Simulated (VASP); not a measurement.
# SrLi3Y3Al9 in VASP: notebook

SrLi3Y3Al9 is run at these levels: PBE; tasks: single point.

All numbers are computed with VASP 6.6.1; they aren't measurements. Logs are shortened: lines on timing, memory, paths and dates and some standing lists are left out, and cuts for length are marked.

## 1. The cell of the first run

The cell holds a disordered packing, 16 atoms: a = 7.219 Å, b = 7.162 Å, c = 7.507 Å, α = 89.94°, β = 89.24°, γ = 89.82°.

## 2. Single point, PBE

INCAR reads:

```
SYSTEM = SrLi3Y3Al9
ALGO = Normal ; EDIFF = 1E-6
ENCUT = 520 ; GGA = PE
ISIF = 2 ; ISMEAR = -1
ISYM = 0 ; LASPH = .True.
LCHARG = .False. ; LREAL = Auto
LWAVE = .False. ; NBANDS = 54
NELM = 60 ; PREC = Accurate
SIGMA = 0.0913
```

KPOINTS reads:

```
Automatic mesh
0
Gamma
  1 1 1
  0.25 0.25 0.25
```

POSCAR reads:

```
SrLi3Y3Al9
1.0
    7.2183580000      0.0114960000      0.0489650000
    0.0114960000      7.1617070000      0.0039830000
    0.0489650000      0.0039830000      7.5063760000
Al Y Li Sr
9 3 3 1
Direct
    0.4236356109      0.7149916601      0.1263137992
    0.9193152110      0.5480347378      0.7540382880
    0.0048537073      0.3424942779      0.0149471840
    0.4124312076      0.0605877608      0.6138338907
    0.5713275613      0.0299920802      0.9170292679
    0.5790445441      0.4558258020      0.5110386863
    0.4473249801      0.7176107367      0.7415806894
    0.7680142516      0.8955160497      0.6382994060
    0.6200953321      0.4079212518      0.9201355330
    0.3416137601      0.2927319902      0.1878144568
    0.1652706436      0.6935355257      0.4453475513
    0.9587312607      0.2383189902      0.4483165377
    0.7788022268      0.9948788657      0.2909749454
    0.2952434785      0.4055171564      0.7674675807
    0.7932123055      0.5568678138      0.2048985229
    0.0649013566      0.8925243046      0.9651856210
```

Potentials or basis: VASP PAW PBE potentials, release 64 (Al, Y_sv, Li_sv, Sr_sv).

Run with:

```
> cat potpaw_PBE.64/Al/POTCAR potpaw_PBE.64/Y_sv/POTCAR potpaw_PBE.64/Li_sv/POTCAR potpaw_PBE.64/Sr_sv/POTCAR > POTCAR
> mpirun -np 1 vasp_std > vasp.out
```

OUTCAR:

```text
SYSTEM = SrLi3Y3Al9
   EDIFF = 1E-6
   ENCUT = 520
   GGA = PE
   ISIF = 2
   ISMEAR = -1
   ISYM = 0
   LASPH = .True.
   LREAL = Auto
   NELM = 60
   PREC = Accurate

 ion  position               nearest neighbor table
   1  0.424  0.715  0.126-   7 2.89   5 2.94  15 2.96  11 3.02   9 3.03  10 3.12  16 3.14
   2  0.919  0.548  0.754-   3 2.53   9 2.68   8 2.85  14 2.90  11 3.08  16 3.13   6 3.15  12 3.20

   3  0.005  0.342  0.015-   2 2.53  15 2.58  10 2.79  14 2.82   9 2.91  16 3.27  12 3.35  16 3.98

   4  0.412  0.061  0.614-   5 2.57   7 2.65   8 2.83  14 2.85   6 3.17  11 3.43  10 3.64  12 3.74
                            16 3.81
   5  0.571  0.030  0.917-   4 2.57   8 2.69   9 2.73   7 2.76   1 2.94  10 3.21  16 3.72  16 3.80
[... 7 lines left out ...]
   9  0.620  0.408  0.920-  14 2.62   2 2.68  15 2.71   5 2.73   7 2.88   3 2.91  10 2.94   1 3.03
                             6 3.11
  10  0.342  0.293  0.188-   3 2.79   9 2.94   1 3.12   6 3.21   5 3.21  14 3.28  12 3.39   4 3.64
                            11 3.68  16 3.89
  11  0.165  0.694  0.445-   1 3.02   7 3.04   2 3.08  14 3.32  15 3.40   4 3.43   6 3.47   8 3.50
                            12 3.59  10 3.68  16 3.95  12 4.17  16 4.21
  12  0.959  0.238  0.448-  13 2.49   8 3.15  15 3.16   6 3.18   2 3.20   3 3.35  10 3.39  11 3.59
                             4 3.74  11 4.17  16 4.45  16 4.67
  13  0.779  0.995  0.291-  12 2.49   8 2.70  16 3.26
  14  0.295  0.406  0.767-   7 2.50   9 2.62   6 2.82   3 2.82   4 2.85   2 2.90  10 3.28  11 3.32

  15  0.793  0.557  0.205-   3 2.58   9 2.71   6 2.85   1 2.96  12 3.16  11 3.40  16 3.58
  16  0.065  0.893  0.965-   2 3.13   1 3.14  13 3.26   3 3.27   8 3.28   7 3.44  15 3.58   5 3.72
                             5 3.80   4 3.81  10 3.89  11 3.95   3 3.98  11 4.21  12 4.45  12 4.67

IMPORTANT INFORMATION: All symmetrisations will be switched off!
NOSYMM: (Re-)initialisation of all symmetry stuff for point group C_1.

----------------------------------------------------------------------------------------

                                     Primitive cell

  volume of cell :     388.0296

  direct lattice vectors                    reciprocal lattice vectors
     7.218358000  0.011496000  0.048965000     0.138542144 -0.000221886 -0.000903609
     0.011496000  7.161707000  0.003983000    -0.000221886  0.139631912 -0.000072643
     0.048965000  0.003983000  7.506376000    -0.000903609 -0.000072643  0.133226011

  length of vectors
     7.218533227  7.161717334  7.506536757     0.138545269  0.139632107  0.133229096

  position of ions in fractional coordinates (direct lattice)
     0.423635611  0.714991660  0.126313799
     0.919315211  0.548034738  0.754038288
     0.004853707  0.342494278  0.014947184
     0.412431208  0.060587761  0.613833891
     0.571327561  0.029992080  0.917029268
     0.579044544  0.455825802  0.511038686
[... 88 lines left out ...]
   NELECT =      79.0000    total number of electrons
   NUPDOWN=      -1.0000    fix difference up-down
   EMIN   =  10.00;   EMAX   =-10.00  energy-range for DOS
   EFERMI =   0.00;   METHOD = LEGACY
   ISMEAR =    -1;   SIGMA  =   0.09  broadening in eV -4-tet -1-fermi 0-gaus
   EFERMI_NEDOS =   21; number of points for ismear=-14 and -15
   IALGO  =     38    algorithm
   IMIX   =      4    mixing-type and parameters
     AMIX     =   0.40;   BMIX     =  1.00
     AMIX_MAG =   1.60;   BMIX_MAG =  1.00
  volume/ion in A,a.u.               =      24.25       163.66
  Fermi-wavevector in a.u.,A,eV,Ry     =   0.963080  1.819957 12.619711  0.927523
  Thomas-Fermi vector in A             =   2.092594
   LORBIT       =      0    0 simple, 1 ext, 2 COOP (PROOUT), +10 PAW based schemes
   GGA     = PE    functional components
   LHFCALC =     F    Hartree Fock is set to
   AEXX    =    0.0000 exact exchange contribution
   IVDW    =     0    specifies the selected vdW correction
   LEPSILON=     F    determine dielectric tensor
   LRPA    =     F    only Hartree local field effects (RPA)
 non-spin polarized calculation
  energy-cutoff  :      520.00
  volume of cell :      388.03
 maximum number of plane-waves:     10439
 NGX is ok and might be reduce to    54
   NGX = 27   NGY = 27   NGZ = 27

 number of electron      78.9999997 magnetization

 Free energy of the ion-electron system (eV)
  ---------------------------------------------------
  ext. energy  EPLUGINS =         0.00000000
  ---------------------------------------------------
  free energy    TOTEN  =       -59.46161407 eV

  energy without entropy =      -59.19715003  energy(sigma->0) =      -59.32938205

 E-fermi :   3.6852     XC(G=0):  -8.8404

 val. band max:        3.6757109999   @ k =   0.2500   0.2500   0.2500
 cond. band min:       3.8947476377   @ k =   0.2500   0.2500   0.2500
 fundamental gap:      0.2190366379
 Fermi energy:         3.6852032478

 k-point     1 :       0.2500    0.2500    0.2500
  band No.  band energies     occupation
      1     -43.1196      2.00000
      2     -42.4104      2.00000
      3     -42.2850      2.00000
      4     -39.3962      2.00000
      5     -39.2222      2.00000
      6     -39.0891      2.00000
[... 43 lines left out ...]
     50       5.4623      0.00000
     51       5.6216      0.00000
 [bands above 51 left out]

------------------------ aborting loop because EDIFF is reached ----------------------------------------

  FORCE on cell =-STRESS in cart. coord.  units (eV):
  Direction    XX          YY          ZZ          XY          YZ          ZX
  --------------------------------------------------------------------------------------
  -------------------------------------------------------------------------------------
  Total       -4.1657630     -5.9135365      0.8843970     -0.8420686     -2.4250657     -0.5411744
  in kB      -17.2004697    -24.4170413      3.6516826     -3.4769080    -10.0131163     -2.2345137
  external PRESSURE =     -12.6552761 kB  Pullay stress =       0.0000000 kB

 VOLUME and BASIS-vectors are now :
 -----------------------------------------------------------------------------
  energy-cutoff  :      520.00
  volume of cell :      388.03
      direct lattice vectors                 reciprocal lattice vectors
     7.218358000  0.011496000  0.048965000     0.138542144 -0.000221886 -0.000903609
     0.011496000  7.161707000  0.003983000    -0.000221886  0.139631912 -0.000072643
     0.048965000  0.003983000  7.506376000    -0.000903609 -0.000072643  0.133226011

 POSITION                                       TOTAL-FORCE (eV/Angst)
 -----------------------------------------------------------------------------------
      3.07236      5.12593      0.97175         1.097707     -0.056781     -0.543850
      6.67917      3.93844      5.70729        -0.533164     -0.127113     -1.428760
      0.03971      2.45296      0.11380        -0.644894     -0.348679      0.215590
      3.00783      0.44110      4.62810        -0.178028      0.392182     -1.347490
      4.16929      0.22501      6.91166         0.160528     -0.372020      0.975502
      4.21001      3.27318      3.86622        -0.031848     -0.287108     -0.051817
[... 8 lines left out ...]
      5.74212      3.99806      1.57910        -0.279466      0.383285      0.352543
      0.52600      6.39659      7.25178         0.208001      0.306992     -0.016332
 -----------------------------------------------------------------------------------
    total drift:                               -0.010953      0.005922     -0.000559

  FREE ENERGIE OF THE ION-ELECTRON SYSTEM (eV)
  ---------------------------------------------------
  free  energy   TOTEN  =       -59.4616140687 eV

  energy  without entropy=      -59.1971500294  energy(sigma->0) =      -59.32938205
```

stdout:

```text
POSCAR found type information on POSCAR AlY LiSr
 POSCAR found :  4 types and      16 ions
 scaLAPACK will be used
 LDA part: xc-table for (Slater+PW92), standard interpolation
 POSCAR, INCAR and KPOINTS ok, starting setup
 FFT: planning ... GRIDC
 FFT: planning ... GRID_SOFT
 FFT: planning ... GRID
 WAVECAR not read
 entering main loop
```

It took 1.8 min on 1 thread of Intel Xeon 8259CL, shared host; peak memory 0.4 GiB.

What came out:

```
Free energy            : -59.4616 eV
Largest force          : 1.745 eV/Å
Band gap on the k mesh : zero (an odd number of electrons rules out a gap without spin polarisation)
```

Forces on the atoms (eV/Å):
```
Al   1.098 -0.057 -0.544
Al  -0.533 -0.127 -1.429
Al  -0.645 -0.349  0.216
Al  -0.178  0.392 -1.347
Al   0.161 -0.372  0.976
Al  -0.032 -0.287 -0.052
Al   0.255  0.608  0.391
Al   0.294 -0.350 -0.495
Al   0.675  0.203 -0.121
Y    1.021 -0.236  1.395
Y   -0.478  0.453  0.227
Y    0.542  0.863  1.381
Li  -1.232 -0.882 -0.793
Li  -0.876 -0.549 -0.141
Li  -0.279  0.383  0.353
Sr   0.208  0.307 -0.016
```

Caveat: the k points lie up to 0.88 Å⁻¹ apart, too coarse for converged energies and pressures of a metal; the cutoff is under 1.25 times the usual one of these potentials, so pressure, stress and relaxed cells hold a basis-set (Pulay) error; the atoms stand as in a frame of molecular dynamics.

## 3. Single point, PBE

INCAR reads:

```
SYSTEM = SrLi3Y3Al9
ALGO     = Normal         ! electronic algorithm
EDIFF    = 1E-6           ! SCF threshold, eV
ENCUT    = 520            ! plane-wave cutoff, eV
GGA      = PE             ! functional
ISIF     = 2              ! what is computed and relaxed
ISMEAR   = -1             ! smearing method
ISYM     = 0            
LASPH    = .TRUE.         ! aspherical terms in the spheres
LCHARG   = .FALSE.        ! write CHGCAR
LREAL    = Auto         
LWAVE    = .FALSE.        ! write WAVECAR
NBANDS   = 54             ! bands
NELM     = 60             ! most SCF steps
PREC     = Accurate       ! precision mode
SIGMA    = 0.0913         ! smearing width, eV
```

KPOINTS is that of step 2.

POSCAR reads:

```
SrLi3Y3Al9
1.0
    7.2183580000      0.0114960000      0.0489650000
    0.0114960000      7.1617070000      0.0039830000
    0.0489650000      0.0039830000      7.5063760000
Al Y Li Sr
9 3 3 1
Direct
    0.4689767992      0.6903699406      0.1361804695
    0.8633024543      0.5842845799      0.7440393593
   -0.0019473578      0.3641422867      0.0130612926
    0.4688108473      0.0747885494      0.5844521769
    0.6123344430      0.0510454376      0.9309906312
    0.5793033407      0.5225402757      0.5468186158
    0.4287618286      0.7495917173      0.7355522896
    0.7664601930      0.9040049091      0.6335646689
    0.6211705901      0.4331888356      0.9446413277
    0.3439563504      0.2906642834      0.2207995525
    0.1417531616      0.6936187254      0.4595341844
    0.9645240507      0.2274225360      0.4743317222
    0.6972210957      1.0002377738      0.2482751493
    0.3298817764      0.3861579075      0.7248027906
    0.7919114517      0.6195427067      0.2525349672
    0.0952945979      0.8820305693      0.9510395925
```

Potentials or basis: VASP PAW PBE potentials, release 64 (Al, Y_sv, Li_sv, Sr_sv).

Run with:

```
> cat potpaw_PBE.64/Al/POTCAR potpaw_PBE.64/Y_sv/POTCAR potpaw_PBE.64/Li_sv/POTCAR potpaw_PBE.64/Sr_sv/POTCAR > POTCAR
> mpirun -np 1 vasp_std > vasp.out
```

It took 1.7 min on 1 thread of Intel Xeon 8259CL, shared host; peak memory 0.4 GiB.

The run converged. Its results:

| Quantity | Value |
| --- | --- |
| Free energy | -59.2836 eV |
| Largest force | 2.430 eV/Å |
| Band gap on the k mesh | zero (an odd number of electrons rules out a gap without spin polarisation) |

Forces in eV/Å, atoms in the order of the input:
```
Al  -0.689  0.853 -0.092
Al   0.813 -1.135 -0.219
Al  -0.016 -0.342  0.051
Al  -0.784  0.749 -0.900
Al  -0.298 -0.399 -0.309
Al   0.733 -1.073 -2.054
Al   0.252  0.730  1.401
Al   0.672 -0.392 -0.502
Al   0.195 -0.385 -0.078
Y    0.626  0.460  0.448
Y    0.469  0.604 -0.299
Y   -0.520  0.559  0.624
Li   0.068 -0.214  0.663
Li  -1.330 -0.244  0.737
Li   0.236 -0.417 -0.079
Sr  -0.426  0.647  0.609
```

Levels at points of the mesh, in eV from the Fermi level:
```
           k point  band 36  band 37  band 38  band 39  band 40  band 41  band 42  band 43  band 44  band 45
(0.25, 0.25, 0.25)    -0.92    -0.66    -0.40    -0.15    -0.05     0.27     0.58     0.64     0.78     0.89
```

Caveat: the k points lie up to 0.88 Å⁻¹ apart, too coarse for converged energies and pressures of a metal; the cutoff is under 1.25 times the usual one of these potentials, so pressure, stress and relaxed cells hold a basis-set (Pulay) error; the atoms stand as in a frame of molecular dynamics.

## 4. Single point, PBE

INCAR reads:

```
SYSTEM = SrLi3Y3Al9
PREC = Accurate ; ENCUT = 520
EDIFF = 1E-6 ; ISMEAR = -1
SIGMA = 0.0913 ; LREAL = Auto
LASPH = .TRUE. ; NELM = 80
ALGO = Normal ; ISIF = 2
LWAVE = .FALSE. ; LCHARG = .FALSE.
GGA = PE ; ISYM = 0
NBANDS = 54
```

KPOINTS is that of step 3.

POSCAR reads:

```
SrLi3Y3Al9
1.0
    7.2183580000      0.0114960000      0.0489650000
    0.0114960000      7.1617070000      0.0039830000
    0.0489650000      0.0039830000      7.5063760000
Al Y Li Sr
9 3 3 1
Direct
    0.4457862610      0.6866348636      0.1824082898
    0.8934316147      0.5311829377      0.7046314253
   -0.0172084554      0.3359911352      0.0599456195
    0.3738809071      0.0977116288      0.5515464101
    0.5964712098      0.0750625265      0.9397805030
    0.5292038252      0.5073845119      0.4873367151
    0.4132304524      0.7793560284      0.7240719084
    0.7636237662      0.8666001237      0.6264646874
    0.6548346698      0.4911973090      0.9806212187
    0.3411117640      0.2945797081      0.2116548853
    0.1361614410      0.7232744596      0.4594344931
    0.9524697775      0.2366279501      0.4615518631
    0.6721659258      0.9329419693      0.2623018734
    0.2899482335      0.3863179045      0.7205909990
    0.8297811708      0.6014555993      0.2518352621
    0.0670036030      0.8663932505      0.9970172456
```

Run with:

```
> cat potpaw_PBE.64/Al/POTCAR potpaw_PBE.64/Y_sv/POTCAR potpaw_PBE.64/Li_sv/POTCAR potpaw_PBE.64/Sr_sv/POTCAR > POTCAR
> mpirun -np 1 vasp_std > vasp.out
```

Run time: 1.8 min. Hardware: 1 thread of Intel Xeon 8259CL, shared host; peak memory 0.39 GiB.

The run converged. Its results:

```
Free energy            : -59.3470 eV
Largest force          : 1.328 eV/Å
Band gap on the k mesh : zero (an odd number of electrons rules out a gap without spin polarisation)
```

Forces in eV/Å, atoms in the order of the input:
```
Al  -0.330  0.671 -0.746
Al  -0.199 -0.056  0.839
Al  -0.409 -0.126 -1.002
Al   0.613 -0.591  0.111
Al  -0.039 -0.368 -0.692
Al   0.753  0.047  0.474
Al   0.856  0.060  0.852
Al  -0.281  0.405 -0.133
Al  -0.011 -0.477 -0.767
Y    0.484 -0.275 -0.391
Y    0.431  0.291  0.003
Y   -0.672 -1.140 -0.109
Li   0.251  0.764  0.567
Li  -0.625  0.525  1.008
Li  -0.719 -0.112  0.412
Sr  -0.104  0.383 -0.427
```

Levels at points of the mesh, in eV from the Fermi level:
| k point | band 35 | band 36 | band 37 | band 38 | band 39 | band 40 | band 41 | band 42 | band 43 | band 44 |
| --- | --- | --- | --- | --- | --- | --- | --- | --- | --- | --- |
| (0.25, 0.25, 0.25) | -1.27 | -1.09 | -0.90 | -0.52 | -0.30 | 0.03 | 0.20 | 0.45 | 0.57 | 0.74 |

Caveat: the k points lie up to 0.88 Å⁻¹ apart, too coarse for converged energies and pressures of a metal; the cutoff is under 1.25 times the usual one of these potentials, so pressure, stress and relaxed cells hold a basis-set (Pulay) error; the atoms stand as in a frame of molecular dynamics.

## 5. Summary

| cell | gap on the mesh (eV) | largest force (eV/Å) |
| --- | --- | --- |
| as given, atomic positions A | none | 1.74 |
| as given, atomic positions B | none | 2.43 |
| as given, atomic positions C | none | 1.33 |

Alike in all rows: task single point; level PBE; potentials or basis VASP PAW PBE potentials, release 64 (Al, Y_sv, Li_sv, Sr_sv); no spin polarisation; k mesh 1 × 1 × 1, shifted; cutoff (eV) 520; smearing fermi-dirac 0.0913 eV.

Caveats: all runs use coarse meshes; the cutoff is under 1.25 times the usual one of these potentials, so pressure, stress and relaxed cells hold a basis-set (Pulay) error; the atoms stand as in a frame of molecular dynamics.

Absolute energies hang on the potentials; compare differences alone.
